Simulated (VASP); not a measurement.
# Al48GeN47 (a cell with a defect) in VASP: single point with PBEsol

Aim: the single point of Al48GeN47 (a cell with a defect) with PBEsol.

All numbers are computed with VASP 6.6.1; they aren't measurements. Logs are shortened: lines on timing, memory, paths and dates and some standing lists are left out, and cuts for length are marked.

## (1) The cell of the first run

The cell holds a defect, 96 atoms: a = 9.341 Å, b = 10.787 Å, c = 9.967 Å, α = 90.00°, β = 90.00°, γ = 90.00°.

## (2) Single point, PBEsol

INCAR

```
SYSTEM = Al48GeN47
PREC = Accurate
ENCUT = 520
EDIFF = 1E-6
ISMEAR = -1
SIGMA = 0.05
LREAL = Auto
LASPH = .True.
NELM = 120
ALGO = Normal
ISIF = 2
LWAVE = .False.
LCHARG = .False.
GGA = PS
NELECT = 394.0
ISYM = 0
NBANDS = 250
GGA_COMPAT = .False.
```

KPOINTS

```
Automatic mesh
0
Gamma
  1 1 1
  0.25 0.25 0.25
```

POSCAR

```
Al48GeN47
1.0
    9.3414480000      0.0000000000      0.0000000000
    0.0000000000     10.7865750000      0.0000000000
    0.0000000000      0.0000000000      9.9670570000
Al N Ge
48 47 1
Direct
    0.1666670000      0.0833330000      0.2485000000
    0.1666670000      0.0833330000      0.7485000000
    0.0000000000      0.3333330000      0.2485000000
    0.0000000000      0.3333330000      0.7485000000
    0.5000000000      0.0833330000      0.2485000000
    0.5000000000      0.0833330000      0.7485000000
    0.3333330000      0.3333330000      0.2485000000
    0.3333330000      0.3333330000      0.7485000000
    0.1666670000      0.5833330000      0.2485000000
    0.1666670000      0.5833330000      0.7485000000
    0.0000000000      0.8333330000      0.2485000000
    0.0000000000      0.8333330000      0.7485000000
    0.8333330000      0.0833330000      0.2485000000
    0.8333330000      0.0833330000      0.7485000000
    0.6666670000      0.3333330000      0.2485000000
    0.6666670000      0.3333330000      0.7485000000
    0.5000000000      0.5833330000      0.2485000000
    0.5000000000      0.5833330000      0.7485000000
    0.3333330000      0.8333330000      0.2485000000
    0.3333330000      0.8333330000      0.7485000000
    0.8333330000      0.5833330000      0.2485000000
    0.8333330000      0.5833330000      0.7485000000
    0.6666670000      0.8333330000      0.2485000000
    0.6666670000      0.8333330000      0.7485000000
    0.0000000000      0.1666670000      0.4985000000
    0.0000000000      0.1666670000      0.9985000000
    0.3333330000      0.1666670000      0.4985000000
    0.3333330000      0.1666670000      0.9985000000
    0.1666670000      0.4166670000      0.4985000000
    0.1666670000      0.4166670000      0.9985000000
    0.0000000000      0.6666670000      0.4985000000
    0.0000000000      0.6666670000      0.9985000000
    0.6666670000      0.1666670000      0.4985000000
    0.6666670000      0.1666670000      0.9985000000
    0.5000000000      0.4166670000      0.4985000000
    0.5000000000      0.4166670000      0.9985000000
    0.3333330000      0.6666670000      0.4985000000
    0.3333330000      0.6666670000      0.9985000000
    0.1666670000      0.9166670000      0.4985000000
    0.1666670000      0.9166670000      0.9985000000
    0.8333330000      0.4166670000      0.4985000000
    0.8333330000      0.4166670000      0.9985000000
    0.6666670000      0.6666670000      0.4985000000
    0.6666670000      0.6666670000      0.9985000000
    0.5000000000      0.9166670000      0.4985000000
    0.5000000000      0.9166670000      0.9985000000
    0.8333330000      0.9166670000      0.4985000000
    0.8333330000      0.9166670000      0.9985000000
    0.0000000000      0.1666670000      0.1895000000
    0.0000000000      0.1666670000      0.6895000000
    0.3333330000      0.1666670000      0.1895000000
    0.3333330000      0.1666670000      0.6895000000
    0.1666670000      0.4166670000      0.1895000000
    0.1666670000      0.4166670000      0.6895000000
    0.0000000000      0.6666670000      0.1895000000
    0.0000000000      0.6666670000      0.6895000000
    0.6666670000      0.1666670000      0.1895000000
    0.6666670000      0.1666670000      0.6895000000
    0.5000000000      0.4166670000      0.1895000000
    0.5000000000      0.4166670000      0.6895000000
    0.3333330000      0.6666670000      0.1895000000
    0.3333330000      0.6666670000      0.6895000000
    0.1666670000      0.9166670000      0.1895000000
    0.1666670000      0.9166670000      0.6895000000
    0.8333330000      0.4166670000      0.1895000000
    0.8333330000      0.4166670000      0.6895000000
    0.6666670000      0.6666670000      0.1895000000
    0.6666670000      0.6666670000      0.6895000000
    0.5000000000      0.9166670000      0.1895000000
    0.5000000000      0.9166670000      0.6895000000
    0.8333330000      0.9166670000      0.1895000000
    0.8333330000      0.9166670000      0.6895000000
    0.1666670000      0.0833330000      0.4395000000
    0.1666670000      0.0833330000      0.9395000000
    0.0000000000      0.3333330000      0.4395000000
    0.0000000000      0.3333330000      0.9395000000
    0.5000000000      0.0833330000      0.4395000000
    0.5000000000      0.0833330000      0.9395000000
    0.3333330000      0.3333330000      0.4395000000
    0.3333330000      0.3333330000      0.9395000000
    0.1666670000      0.5833330000      0.4395000000
    0.1666670000      0.5833330000      0.9395000000
    0.0000000000      0.8333330000      0.4395000000
    0.0000000000      0.8333330000      0.9395000000
    0.8333330000      0.0833330000      0.4395000000
    0.8333330000      0.0833330000      0.9395000000
    0.6666670000      0.3333330000      0.4395000000
    0.6666670000      0.3333330000      0.9395000000
    0.5000000000      0.5833330000      0.9395000000
    0.3333330000      0.8333330000      0.4395000000
    0.3333330000      0.8333330000      0.9395000000
    0.8333330000      0.5833330000      0.4395000000
    0.8333330000      0.5833330000      0.9395000000
    0.6666670000      0.8333330000      0.4395000000
    0.6666670000      0.8333330000      0.9395000000
    0.5000000000      0.5833330000      0.4395000000
```

Potentials or basis: VASP PAW PBE potentials, release 64 (Al, N, Ge_d).

Command:

```sh
$ cat potpaw_PBE.64/Al/POTCAR potpaw_PBE.64/N/POTCAR potpaw_PBE.64/Ge_d/POTCAR > POTCAR
$ mpirun -np 1 vasp_std > vasp.out
```

OUTCAR:

```text
SYSTEM = Al48GeN47
   PREC = Accurate
   ENCUT = 520
   EDIFF = 1E-6
   ISMEAR = -1
   LREAL = Auto
   LASPH = .True.
   NELM = 120
   ISIF = 2
   GGA = PS
   NELECT = 394.0
   ISYM = 0

 ion  position               nearest neighbor table
   1  0.167  0.083  0.248-  63 1.89  51 1.89  49 1.89  73 1.90  39 3.07  40 3.07  27 3.07  28 3.07
                            25 3.07  26 3.07   7 3.11  19 3.11   5 3.11  11 3.11   3 3.11  13 3.11
   2  0.167  0.083  0.748-  64 1.89  52 1.89  50 1.89  74 1.90  39 3.07  40 3.07  27 3.07  28 3.07
                            25 3.07  26 3.07   8 3.11  20 3.11   6 3.11  12 3.11   4 3.11  14 3.11
   3  0.000  0.333  0.248-  49 1.89  53 1.89  65 1.89  75 1.90  25 3.07  26 3.07  29 3.07  30 3.07
                            41 3.07  42 3.07   7 3.11  15 3.11   1 3.11  21 3.11   9 3.11  13 3.11
   4  0.000  0.333  0.748-  50 1.89  54 1.89  66 1.89  76 1.90  25 3.07  26 3.07  29 3.07  30 3.07
                            41 3.07  42 3.07   8 3.11  16 3.11   2 3.11  22 3.11  10 3.11  14 3.11
   5  0.500  0.083  0.248-  69 1.89  57 1.89  51 1.89  77 1.90  45 3.07  46 3.07  33 3.07  34 3.07
                            27 3.07  28 3.07   1 3.11  13 3.11  19 3.11  23 3.11   7 3.11  15 3.11
   6  0.500  0.083  0.748-  70 1.89  58 1.89  52 1.89  78 1.90  45 3.07  46 3.07  33 3.07  34 3.07
                            27 3.07  28 3.07   2 3.11  14 3.11  20 3.11  24 3.11   8 3.11  16 3.11
   7  0.333  0.333  0.248-  51 1.89  53 1.89  59 1.89  79 1.90  27 3.07  28 3.07  29 3.07  30 3.07
                            35 3.07  36 3.07   1 3.11   9 3.11   3 3.11   5 3.11  17 3.11  15 3.11
   8  0.333  0.333  0.748-  52 1.89  54 1.89  60 1.89  80 1.90  27 3.07  28 3.07  29 3.07  30 3.07
                            35 3.07  36 3.07   2 3.11  10 3.11   4 3.11   6 3.11  18 3.11  16 3.11
   9  0.167  0.583  0.248-  53 1.89  61 1.89  55 1.89  81 1.90  29 3.07  30 3.07  37 3.07  38 3.07
[... 124 lines left out ...]
  94  0.667  0.833  0.440-  43 1.89  47 1.89  45 1.89  23 1.90
  95  0.667  0.833  0.940-  44 1.89  48 1.89  46 1.89  24 1.90
  96  0.500  0.583  0.440-  35 1.89  37 1.89  43 1.89  17 1.90  18 3.08

IMPORTANT INFORMATION: All symmetrisations will be switched off!
NOSYMM: (Re-)initialisation of all symmetry stuff for point group C_1.

----------------------------------------------------------------------------------------

                                     Primitive cell

  volume of cell :    1004.3029

  direct lattice vectors                    reciprocal lattice vectors
     9.341448000  0.000000000  0.000000000     0.107049785  0.000000000  0.000000000
     0.000000000 10.786575000  0.000000000     0.000000000  0.092707834  0.000000000
     0.000000000  0.000000000  9.967057000     0.000000000  0.000000000  0.100330519

  length of vectors
     9.341448000 10.786575000  9.967057000     0.107049785  0.092707834  0.100330519

  position of ions in fractional coordinates (direct lattice)
     0.166667000  0.083333000  0.248500000
     0.166667000  0.083333000  0.748500000
     0.000000000  0.333333000  0.248500000
     0.000000000  0.333333000  0.748500000
     0.500000000  0.083333000  0.248500000
     0.500000000  0.083333000  0.748500000
[... 88 lines left out ...]
     0.666667000  0.833333000  0.939500000
     0.500000000  0.583333000  0.439500000

  ion indices of the primitive-cell ions
   primitive index   ion index
                 1           1
                 2           2
                 3           3
                 4           4
                 5           5
                 6           6
[... 88 lines left out ...]
                95          95
                96          96

----------------------------------------------------------------------------------------

 KPOINTS: Automatic mesh

Automatic generation of k-mesh.
[... 34 lines left out ...]
   NGXF,Y,Z  is equivalent  to a cutoff of  24.92, 24.66, 26.69 a.u.
 SYSTEM =  Al48GeN47
   PREC   = accura    normal or accurate (medium, high low for compatibility)
   ISTART =      0    job   : 0-new  1-cont  2-samecut
   ICHARG =      2    charge: 1-file 2-atom 10-const
   ISPIN  =      1    spin polarized calculation?
   LNONCOLLINEAR =      F non collinear calculations
   LSORBIT =      F    spin-orbit coupling
   LASPH  =      T    aspherical Exc in radial PAW
   ENCUT  =  520.0 eV  38.22 Ry    6.18 a.u.  17.37 20.06 18.53*2*pi/ulx,y,z
   NELM   =    120;   NELMIN=  2; NELMDL= -5     # of ELM steps
   EDIFF  = 0.1E-05   stopping-criterion for ELM
   LREAL  =      T    real-space projection
   EDIFFG = 0.1E-04   stopping-criterion for IOM
   NSW    =      0    number of steps for IOM
   IBRION =     -1    ionic relax: 0-MD 1-quasi-New 2-CG
   NFREE  =      0    steps in history (QN), initial steepest desc. (CG)
   ISIF   =      2    stress and relaxation
   ISYM   =      0    0-nonsym 1-usesym 2-fastsym
   POTIM  = 0.5000    time-step for ionic-motion
   TEBEG  =    0.0;   TEEND  =   0.0 temperature during run
   PSTRESS=    0.0 pullay stress
   NELECT =     394.0000    total number of electrons
   NUPDOWN=      -1.0000    fix difference up-down
   EMIN   =  10.00;   EMAX   =-10.00  energy-range for DOS
   EFERMI =   0.00;   METHOD = LEGACY
   ISMEAR =    -1;   SIGMA  =   0.05  broadening in eV -4-tet -1-fermi 0-gaus
   EFERMI_NEDOS =   21; number of points for ismear=-14 and -15
   IALGO  =     38    algorithm
   IMIX   =      4    mixing-type and parameters
     AMIX     =   0.40;   BMIX     =  1.00
     AMIX_MAG =   1.60;   BMIX_MAG =  1.00
  volume/ion in A,a.u.               =      10.46        70.60
  Fermi-wavevector in a.u.,A,eV,Ry     =   1.198447  2.264736 19.541696  1.436274
  Thomas-Fermi vector in A             =   2.334335
   LORBIT       =      0    0 simple, 1 ext, 2 COOP (PROOUT), +10 PAW based schemes
   GGA     = PS    functional components
   LHFCALC =     F    Hartree Fock is set to
   AEXX    =    0.0000 exact exchange contribution
   IVDW    =     0    specifies the selected vdW correction
   LEPSILON=     F    determine dielectric tensor
   LRPA    =     F    only Hartree local field effects (RPA)
 non-spin polarized calculation
  energy-cutoff  :      520.00
  volume of cell :     1004.30
 maximum number of plane-waves:     27045
 NGX is ok and might be reduce to    70
   NGX = 35   NGY = 41   NGZ = 37

 number of electron     393.9999993 magnetization

 Free energy of the ion-electron system (eV)
  ---------------------------------------------------
  ext. energy  EPLUGINS =         0.00000000
  ---------------------------------------------------
  free energy    TOTEN  =      -725.28663572 eV

  energy without entropy =     -725.28663572  energy(sigma->0) =     -725.28663572

 E-fermi :   8.6191     XC(G=0): -11.1581

 val. band max:        7.3421569644   @ k =   0.2500  -0.2500  -0.2500
 cond. band min:      11.0405143615   @ k =   0.2500   0.2500   0.2500
 fundamental gap:      3.6983573970
 Fermi energy:         8.6191155234

 k-point     1 :       0.2500    0.2500    0.2500
  band No.  band energies     occupation
      1     -15.1971      2.00000
      2     -15.1970      2.00000
      3     -15.1919      2.00000
      4     -15.0872      2.00000
      5     -15.0869      2.00000
      6      -8.8887      2.00000
[... 837 lines left out ...]
    208      11.9193      0.00000
    209      11.9868      0.00000
 [bands above 209 left out]

------------------------ aborting loop because EDIFF is reached ----------------------------------------

  FORCE on cell =-STRESS in cart. coord.  units (eV):
  Direction    XX          YY          ZZ          XY          YZ          ZX
  --------------------------------------------------------------------------------------
  -------------------------------------------------------------------------------------
  Total       45.1287385     45.2721891     44.7939200      0.0000089     -0.0021790      0.0000012
  in kB       71.9944579     72.2233065     71.4603176      0.0000142     -0.0034762      0.0000020
  external PRESSURE =      71.8926940 kB  Pullay stress =       0.0000000 kB

 VOLUME and BASIS-vectors are now :
 -----------------------------------------------------------------------------
  energy-cutoff  :      520.00
  volume of cell :     1004.30
      direct lattice vectors                 reciprocal lattice vectors
     9.341448000  0.000000000  0.000000000     0.107049785  0.000000000  0.000000000
     0.000000000 10.786575000  0.000000000     0.000000000  0.092707834  0.000000000
     0.000000000  0.000000000  9.967057000     0.000000000  0.000000000  0.100330519

 POSITION                                       TOTAL-FORCE (eV/Angst)
 -----------------------------------------------------------------------------------
      1.55691      0.89888      2.47681         0.055118     -0.026629      0.079330
      1.55691      0.89888      7.46034         0.047652     -0.028968     -0.066044
      0.00000      3.59552      2.47681         0.000000      0.124652      0.072216
      0.00000      3.59552      7.46034        -0.000001      0.119879     -0.064444
      4.67072      0.89888      2.47681        -0.000001     -0.021905      0.066946
      4.67072      0.89888      7.46034        -0.000000     -0.015079     -0.057688
[... 88 lines left out ...]
      6.22764      8.98881      9.36405         0.001013      0.193595     -0.006114
      4.67072      6.29217      4.38052        -0.000003     -0.001564      0.371764
 -----------------------------------------------------------------------------------
    total drift:                               -0.000008     -0.000240     -0.040625

  FREE ENERGIE OF THE ION-ELECTRON SYSTEM (eV)
  ---------------------------------------------------
  free  energy   TOTEN  =      -725.2866357151 eV

  energy  without entropy=     -725.2866357150  energy(sigma->0) =     -725.28663572
```

Run time: 67 min. Hardware: 1 thread of Intel Xeon 8259CL, shared host; peak memory 1.3 GiB.

What came out:

```yaml
Free_energy: -725.2866 eV
Largest_force: 9.702 eV/Å
```

Forces in eV/Å, atoms in the order of the input:
```
Al   0.055 -0.027  0.079
Al   0.048 -0.029 -0.066
Al   0.000  0.125  0.072
Al   0.000  0.120 -0.064
Al   0.000 -0.022  0.067
Al   0.000 -0.015 -0.058
Al   0.228  0.278  0.230
Al   0.246  0.179 -0.108
Al   0.285  0.108  0.259
Al   0.219  0.175 -0.121
Al   0.000 -0.104  0.074
Al   0.000 -0.107 -0.057
Al  -0.055 -0.027  0.079
Al  -0.048 -0.029 -0.066
Al  -0.228  0.278  0.230
Al  -0.246  0.179 -0.108
Al   0.000  0.014 -9.283
Al   0.000  0.016 -0.693
Al   0.095 -0.354  0.230
Al   0.003 -0.320 -0.108
Al  -0.285  0.108  0.259
Al  -0.219  0.175 -0.121
Al  -0.095 -0.354  0.230
Al  -0.003 -0.320 -0.108
Al   0.000  0.055 -0.077
Al   0.000  0.039  0.019
Al  -0.015  0.215 -0.122
Al   0.034  0.097  0.036
Al   0.323  0.258 -0.129
Al   0.066  0.068  0.047
Al   0.000 -0.307 -0.185
Al   0.000 -0.080  0.062
Al   0.015  0.215 -0.122
Al  -0.034  0.097  0.036
Al   0.000 -9.166  3.111
Al   0.000  0.021  0.166
Al  -7.986  4.553  3.102
Al  -0.007 -0.025  0.168
Al   0.191 -0.125 -0.126
Al   0.065 -0.096  0.037
Al  -0.323  0.258 -0.129
Al  -0.066  0.068  0.047
Al   7.986  4.553  3.102
Al   0.007 -0.025  0.168
Al   0.000 -0.409 -0.122
Al   0.000 -0.092  0.045
Al  -0.191 -0.125 -0.126
Al  -0.065 -0.096  0.037
N    0.000 -0.028 -0.059
N    0.000 -0.028  0.054
N   -0.050 -0.106 -0.089
N   -0.056 -0.112  0.075
N   -0.111 -0.111 -0.111
N   -0.120 -0.118  0.106
N    0.000  0.072 -0.134
N    0.000  0.067  0.109
N    0.050 -0.106 -0.089
N    0.056 -0.112  0.075
N    0.000 -0.655 -1.004
N    0.000 -0.790  0.937
N   -0.535  0.332 -1.009
N   -0.651  0.399  0.942
N   -0.078  0.116 -0.092
N   -0.080  0.125  0.076
N    0.111 -0.111 -0.111
N    0.120 -0.118  0.106
N    0.535  0.332 -1.009
N    0.651  0.399  0.942
N    0.000  0.157 -0.105
N    0.000  0.169  0.099
N    0.078  0.116 -0.092
N    0.080  0.125  0.076
N   -0.124  0.001  0.007
N   -0.034  0.009 -0.005
N    0.000 -0.135 -0.002
N    0.000 -0.087 -0.004
N    0.000  0.001  0.002
N    0.000  0.015 -0.004
N   -0.477 -0.982  0.012
N   -0.150 -0.107 -0.006
N   -0.939  0.063  0.016
N   -0.116 -0.098 -0.007
N    0.000  0.132  0.007
N    0.000  0.072 -0.005
N    0.124  0.001  0.007
N    0.034  0.009 -0.005
N    0.477 -0.982  0.012
N    0.150 -0.107 -0.006
N    0.000 -0.005 -0.003
N   -0.584  0.920  0.013
N   -0.001  0.194 -0.006
N    0.939  0.063  0.016
N    0.116 -0.098 -0.007
N    0.584  0.920  0.013
N    0.001  0.194 -0.006
Ge   0.000 -0.002  0.372
```

Caveat: the k points lie up to 0.67 Å⁻¹ apart; the cell carries a net charge on a neutralising background, which shifts energy and pressure; the cell is charged against a uniform background, so pressure and absolute levels hang on convention; the PAW data sets were made with another functional, which shifts forces and pressure a little.
